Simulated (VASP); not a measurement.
# RhSe2 (P1) in VASP: single point with RPBE

Aim: the single point of RhSe2 with RPBE.

Program: VASP 6.6.1. These are calculated values, not measurements. Logs are shortened: lines on timing, memory, paths and dates and some standing lists are left out, and cuts for length are marked.

### Step 1. The cell of the first run

The typed cell holds 3 atoms: a = 3.812 Å, b = 3.812 Å, c = 5.072 Å, α = 92.22°, β = 88.98°, γ = 122.50°.

### Step 2. Single point, RPBE

Contents of INCAR:

```
SYSTEM = RhSe2
  PREC = Accurate
  ENCUT = 500
  EDIFF = 1E-6
  ISMEAR = -1
  SIGMA = 0.0146
  LREAL = .FALSE.
  LASPH = .TRUE.
  NELM = 120
  ALGO = Normal
  ISIF = 2
  LWAVE = .FALSE.
  LCHARG = .FALSE.
  GGA = RP
  NBANDS = 20
  GGA_COMPAT = .FALSE.
```

Contents of KPOINTS:

```
Automatic mesh
0
Gamma
  6 6 4
  0.5 0.5 0.5
```

Contents of POSCAR:

```
RhSe2
1.0
    3.8114530000     -0.0827860000      0.0325460000
   -1.9774210000      3.2585760000     -0.0725690000
    0.0449170000     -0.0897140000      5.0709060000
Rh Se
1 2
Direct
    0.9819730000      0.9626560000      0.9925790000
    0.3297580000      0.6814040000      0.2480920000
    0.6558450000      0.3302750000      0.7475960000
```

Potentials or basis: VASP PAW PBE potentials, release 64 (Rh_pv, Se).

Run with:

```
cat potpaw_PBE.64/Rh_pv/POTCAR potpaw_PBE.64/Se/POTCAR > POTCAR
mpirun -np 1 vasp_std > vasp.out
```

OUTCAR:

```text
SYSTEM = RhSe2
   PREC = Accurate
   ENCUT = 500
   EDIFF = 1E-6
   ISMEAR = -1
   LREAL = .FALSE.
   LASPH = .TRUE.
   NELM = 120
   ISIF = 2
   GGA = RP

 ion  position               nearest neighbor table
   1  0.982  0.963  0.993-   3 2.35   2 2.48   3 2.50   2 2.51   2 2.61   3 2.67
   2  0.330  0.681  0.248-   1 2.48   1 2.51   1 2.61
   3  0.656  0.330  0.748-   1 2.35   1 2.50   1 2.67

  LATTYP: Found a triclinic cell.
 ALAT       =     3.8124908833
 B/A-ratio  =     2.1515608716
 C/A-ratio  =     0.9999549660
 COS(alpha) =     0.0107131670
 COS(beta)  =     0.5372740688
 COS(gamma) =     0.6688662200

  Lattice vectors:

 A1 = (  -3.8114530000,   0.0827860000,  -0.0325460000)
 A2 = (  -5.6005680000,  -3.1827180000,   5.0783830000)
 A3 = (  -1.9774210000,   3.2585760000,  -0.0725690000)

Analysis of symmetry for initial positions (statically):
=====================================================================
 Subroutine PRICEL returns:
 Original cell was already a primitive cell.

 Routine SETGRP: Setting up the symmetry group for a
 triclinic supercell.

 Subroutine GETGRP returns: Found  1 space group operations
 (whereof  1 operations were pure point group operations)
 out of a pool of  2 trial point group operations.

The static configuration has the point symmetry C_1 .

Analysis of symmetry for dynamics (positions and initial velocities):
=====================================================================
 Subroutine PRICEL returns:
 Original cell was already a primitive cell.

 Routine SETGRP: Setting up the symmetry group for a
 triclinic supercell.

 Subroutine GETGRP returns: Found  1 space group operations
 (whereof  1 operations were pure point group operations)
 out of a pool of  2 trial point group operations.

The dynamic configuration has the point symmetry C_1 .

 Subroutine INISYM returns: Found  1 space group operations
 (whereof  1 operations are pure point group operations),
 and found     1 'primitive' translations

----------------------------------------------------------------------------------------

                                     Primitive cell

  volume of cell :      62.1265

  direct lattice vectors                    reciprocal lattice vectors
     3.811453000 -0.082786000  0.032546000     0.265867422  0.161349030  0.000499575
    -1.977421000  3.258576000 -0.072569000     0.006710179  0.311075734  0.005444086
     0.044917000 -0.089714000  5.070906000    -0.001610357  0.003416192  0.197278122

  length of vectors
     3.812490883  3.812319192  5.071898441     0.310997178  0.311195721  0.197314270

  position of ions in fractional coordinates (direct lattice)
     0.981973000  0.962656000  0.992579000
     0.329758000  0.681404000  0.248092000
     0.655845000  0.330275000  0.747596000

  ion indices of the primitive-cell ions
   primitive index   ion index
                 1           1
                 2           2
                 3           3

----------------------------------------------------------------------------------------

 KPOINTS: Automatic mesh

Automatic generation of k-mesh.
 Grid dimensions read from file:
 generate k-points for:    6    6    4

 Generating k-lattice:

  Cartesian coordinates                     Fractional coordinates (reciprocal lattice)
     0.044311237  0.026891505  0.000083263     0.166666667  0.000000000 -0.000000000
     0.001118363  0.051845956  0.000907348     0.000000000  0.166666667  0.000000000
    -0.000402589  0.000854048  0.049319531     0.000000000  0.000000000  0.250000000

  Length of vectors
     0.051832863  0.051865954  0.049328567

  Shift w.r.t. Gamma in fractional coordinates (k-lattice)
     0.500000000  0.500000000  0.500000000

 Subroutine IBZKPT returns following result:
 ===========================================

 Found     72 irreducible k-points:

 Following reciprocal coordinates:
            Coordinates               Weight
  0.083333  0.083333  0.125000      2.000000
  0.250000  0.083333  0.125000      2.000000
  0.416667  0.083333  0.125000      2.000000
 -0.416667  0.083333  0.125000      2.000000
 -0.250000  0.083333  0.125000      2.000000
 -0.083333  0.083333  0.125000      2.000000
[... 16 lines left out ...]
 -0.250000 -0.416667  0.125000      2.000000
 -0.083333 -0.416667  0.125000      2.000000
 [... further k-points ...]
   k-points           NKPTS =     72   k-points in BZ     NKDIM =     72   number of bands    NBANDS=     20
   number of dos      NEDOS =    301   number of ions     NIONS =      3
   total plane-waves  NPLWV =  31360
   dimension x,y,z NGX =    28 NGY =   28 NGZ =   40
   dimension x,y,z NGXF=    56 NGYF=   56 NGZF=   80
   ions per type =               1   2
   NGX,Y,Z   is equivalent  to a cutoff of  12.21, 12.21, 13.11 a.u.
   NGXF,Y,Z  is equivalent  to a cutoff of  24.42, 24.42, 26.22 a.u.
 SYSTEM =  RhSe2
   PREC   = accura    normal or accurate (medium, high low for compatibility)
   ISTART =      0    job   : 0-new  1-cont  2-samecut
   ICHARG =      2    charge: 1-file 2-atom 10-const
   ISPIN  =      1    spin polarized calculation?
   LNONCOLLINEAR =      F non collinear calculations
   LSORBIT =      F    spin-orbit coupling
   LASPH  =      T    aspherical Exc in radial PAW
   ENCUT  =  500.0 eV  36.75 Ry    6.06 a.u.   6.95  6.95  9.25*2*pi/ulx,y,z
   NELM   =    120;   NELMIN=  2; NELMDL= -5     # of ELM steps
   EDIFF  = 0.1E-05   stopping-criterion for ELM
   LREAL  =      F    real-space projection
   EDIFFG = 0.1E-04   stopping-criterion for IOM
   NSW    =      0    number of steps for IOM
   IBRION =     -1    ionic relax: 0-MD 1-quasi-New 2-CG
   NFREE  =      0    steps in history (QN), initial steepest desc. (CG)
   ISIF   =      2    stress and relaxation
   ISYM   =      2    0-nonsym 1-usesym 2-fastsym
   POTIM  = 0.5000    time-step for ionic-motion
   TEBEG  =    0.0;   TEEND  =   0.0 temperature during run
   PSTRESS=    0.0 pullay stress
   NELECT =      27.0000    total number of electrons
   NUPDOWN=      -1.0000    fix difference up-down
   EMIN   =  10.00;   EMAX   =-10.00  energy-range for DOS
   EFERMI =   0.00;   METHOD = LEGACY
   ISMEAR =    -1;   SIGMA  =   0.01  broadening in eV -4-tet -1-fermi 0-gaus
   EFERMI_NEDOS =   21; number of points for ismear=-14 and -15
   IALGO  =     38    algorithm
   IMIX   =      4    mixing-type and parameters
     AMIX     =   0.40;   BMIX     =  1.00
     AMIX_MAG =   1.60;   BMIX_MAG =  1.00
  volume/ion in A,a.u.               =      20.71       139.75
  Fermi-wavevector in a.u.,A,eV,Ry     =   1.240044  2.343343 20.921797  1.537709
  Thomas-Fermi vector in A             =   2.374501
   LORBIT       =      0    0 simple, 1 ext, 2 COOP (PROOUT), +10 PAW based schemes
   GGA     = RP    functional components
   LHFCALC =     F    Hartree Fock is set to
   AEXX    =    0.0000 exact exchange contribution
   IVDW    =     0    specifies the selected vdW correction
   LEPSILON=     F    determine dielectric tensor
   LRPA    =     F    only Hartree local field effects (RPA)
 non-spin polarized calculation
  energy-cutoff  :      500.00
  volume of cell :       62.13
 maximum number of plane-waves:      1594
   NGX = 13   NGY = 13   NGZ = 19

 number of electron      27.0000002 magnetization

 Free energy of the ion-electron system (eV)
  ---------------------------------------------------
  ext. energy  EPLUGINS =         0.00000000
  ---------------------------------------------------
  free energy    TOTEN  =       -13.81472610 eV

  energy without entropy =      -13.81241181  energy(sigma->0) =      -13.81356896

 E-fermi :   5.2564     XC(G=0): -10.3971

 val. band max:        5.2493821554   @ k =  -0.4167   0.0833   0.1250
 cond. band min:       5.2619413053   @ k =  -0.0833   0.0833   0.1250
 fundamental gap:      0.0125591499
 Fermi energy:         5.2564078521

 k-point     1 :       0.0833    0.0833    0.1250
  band No.  band energies     occupation
      1     -40.9711      2.00000
      2     -40.9367      2.00000
      3     -40.8371      2.00000
      4      -8.8083      2.00000
      5      -6.8439      2.00000
      6       0.0292      2.00000
[... 12 lines left out ...]
     19      13.5528      0.00000
     20      14.4903      0.00000

 k-point     2 :       0.2500    0.0833    0.1250
  band No.  band energies     occupation
      1     -40.9752      2.00000
      2     -40.9424      2.00000
      3     -40.8366      2.00000
      4      -8.2067      2.00000
      5      -7.0202      2.00000
      6       0.5639      2.00000
[... 12 lines left out ...]
     19      13.4206      0.00000
     20      14.4517      0.00000

 k-point     3 :       0.4167    0.0833    0.1250
  band No.  band energies     occupation
      1     -40.9774      2.00000
      2     -40.9467      2.00000
      3     -40.8362      2.00000
      4      -7.5642      2.00000
      5      -7.2765      2.00000
      6      -0.1143      2.00000
[... 12 lines left out ...]
     19      13.2006      0.00000
     20      15.3274      0.00000

 k-point     4 :      -0.4167    0.0833    0.1250
  band No.  band energies     occupation
      1     -40.9749      2.00000
      2     -40.9460      2.00000
      3     -40.8365      2.00000
      4      -7.9599      2.00000
      5      -7.0244      2.00000
      6       0.1228      2.00000
[... 12 lines left out ...]
     19      13.4711      0.00000
     20      15.6346      0.00000

 k-point     5 :      -0.2500    0.0833    0.1250
  band No.  band energies     occupation
      1     -40.9709      2.00000
      2     -40.9401      2.00000
      3     -40.8371      2.00000
      4      -8.5999      2.00000
      5      -6.8803      2.00000
      6       0.1641      2.00000
[... 12 lines left out ...]
     19      13.6863      0.00000
     20      14.3488      0.00000
[... 353 lines left out ...]
      6      -0.0911      2.00000
[... 12 lines left out ...]
     19      14.5314      0.00000
     20      14.9706      0.00000

 k-point    22 :      -0.4167   -0.4167    0.1250
  band No.  band energies     occupation
      1     -40.9767      2.00000
      2     -40.9434      2.00000
      3     -40.8375      2.00000
      4      -7.6500      2.00000
      5      -7.2544      2.00000
      6       0.0676      2.00000
[... 12 lines left out ...]
     19      13.9251      0.00000
     20      15.6747      0.00000

 k-point    23 :      -0.2500   -0.4167    0.1250
  band No.  band energies     occupation
      1     -40.9805      2.00000
      2     -40.9430      2.00000
      3     -40.8371      2.00000
      4      -7.5276      2.00000
      5      -7.2335      2.00000
      6       0.2047      2.00000
[... 12 lines left out ...]
     19      14.2108      0.00000
     20      15.2494      0.00000

 k-point    24 :      -0.0833   -0.4167    0.1250
  band No.  band energies     occupation
      1     -40.9830      2.00000
      2     -40.9405      2.00000
      3     -40.8369      2.00000
      4      -7.5367      2.00000
      5      -7.3058      2.00000
      6      -0.0948      2.00000
[... 12 lines left out ...]
     19      13.3451      0.00000
     20      15.2776      0.00000

 [... further k-points ...]
[... 5 lines left out ...]
  --------------------------------------------------------------------------------------
  -------------------------------------------------------------------------------------
  Total       -0.6273159      1.3277939      1.1626545      0.9094876      1.2588776     -0.7909213
  in kB      -16.1778107     34.2423930     29.9836241     23.4547195     32.4651159    -20.3970194
  external PRESSURE =      16.0160688 kB  Pullay stress =       0.0000000 kB

 VOLUME and BASIS-vectors are now :
 -----------------------------------------------------------------------------
  energy-cutoff  :      500.00
  volume of cell :       62.13
      direct lattice vectors                 reciprocal lattice vectors
     3.811453000 -0.082786000  0.032546000     0.265867422  0.161349030  0.000499575
    -1.977421000  3.258576000 -0.072569000     0.006710179  0.311075734  0.005444086
     0.044917000 -0.089714000  5.070906000    -0.001610357  0.003416192  0.197278122

 POSITION                                       TOTAL-FORCE (eV/Angst)
 -----------------------------------------------------------------------------------
      1.88375      2.96655      4.99538        -0.269992      1.521795      0.407307
     -0.07942      2.17085      1.21933        -0.140926     -0.337931     -0.045048
      1.88021      0.95486      3.78837         0.410917     -1.183864     -0.362259
 -----------------------------------------------------------------------------------
    total drift:                                0.000057      0.000030     -0.000057

  FREE ENERGIE OF THE ION-ELECTRON SYSTEM (eV)
  ---------------------------------------------------
  free  energy   TOTEN  =       -13.8147261014 eV

  energy  without entropy=      -13.8124118099  energy(sigma->0) =      -13.81356896
```

Wall time 2.2 min (1 thread of Intel Xeon 8481C, shared host); peak memory 0.23 GiB.

What came out:

```
Free energy            : -13.8147 eV
Pressure               : 1.6 GPa
Largest force          : 1.598 eV/Å
Band gap on the k mesh : zero (an odd number of electrons rules out a gap without spin polarisation)
```

Forces on the atoms (eV/Å):
```
Rh  -0.270  1.522  0.407
Se  -0.141 -0.338 -0.045
Se   0.411 -1.184 -0.362
```

Stress tensor (GPa, compression positive):
```
-1.62  2.35 -2.04
 2.35  3.42  3.25
-2.04  3.25  3.00
```

Levels at points of the mesh, in eV from the Fermi level:
| k point | band 12 | band 13 | band 14 | band 15 | band 16 | band 17 |
| --- | --- | --- | --- | --- | --- | --- |
| (0.08, 0.08, 0.12) | -0.53 | -0.09 | 0.69 | 2.14 | 2.41 | 6.15 |

Caveat: the stress differs along the axes, from -2 to 3 GPa; the PAW data sets were made with another functional, which shifts forces and pressure a little; an odd number of electrons without spin polarisation forces a metal; a magnetic or distorted state may lie lower.
